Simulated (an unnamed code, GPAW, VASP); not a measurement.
Code comparison for SrGe2Ru2 (I4/mmm, 5 atoms in the cell)

Self-consistent single point, at a second geometry (lattice scaled by 0.98). First geometry:

```
Sr(GeRu)2
1.0
   -2.15241     2.15241     5.14697
    2.15241    -2.15241     5.14697
    2.15241     2.15241    -5.14697
Sr Ge Ru
1 2 2
Cartesian
  0.00000   0.00000   0.00000
  0.00000   0.00000   6.61057
  0.00000   0.00000   3.68338
  0.00000   2.15241   2.57349
  2.15241   0.00000   2.57349
```

Shared settings, as the unnamed code writes them: kpoints.mp_grid.grid = 6 6 6; scf.occupations.method = gaussian; scf.occupations.width = 0.0037 Ry. Potentials and cutoffs stand in the table.

```csv
code,model,ΔF from the first geometry (meV/atom),pressure (GPa),largest force (eV/Å),cutoff
VASP,"LDA (PZ), VASP's LDA PAW potentials (set 64)",4.1,4.16,0.680,300 eV
GPAW,"LDA (Perdew-Wang 92), GPAW PAW datasets LDA (gpaw-data 1.0.1)",0.2,4.47,0.576,600 eV
unnamed code,"LDA (PW92), PAW files made with PBE",-0.6,4.37,0.612,default
```

For VASP (by 0.9 GPa) the energy change implies a higher mean pressure, against the two pressures, than for the other programs: a sign of a finite-basis error, which can sit in the stress (Pulay), in the energy change between the two volumes, or in both.

On the unnamed code's run: spin polarisation is off.

The spread over the programs that give each value: ΔF from the first geometry within 4.7 meV/atom; pressure within 0.31 GPa; largest force within 0.104 eV/Å.

The unnamed code's pressure is given at a fixed set of plane waves, as the other plane-wave codes print theirs; with its correction for the finite basis it is 4.49 GPa. The same LDA comes in different parametrisations, which differ slightly.

VASP's run is marked for a possible Pulay error in its stress at this cutoff; no cutoff test was made.

The starting cell comes from a database of computed structures (which also holds hypothetical and non-ambient phases and stackings), without a prior relaxation at this level. Its lattice was rescaled by a random factor within 2.5 % of one. For this run, on top of that: lattice scaled by 0.98.

Left out of this page: Quantum ESPRESSO, CP2K, FLEUR and SIESTA (not drawn, or without a comparable value); Elk (stopped by limits of time or memory).

Keys are those of the unnamed code.
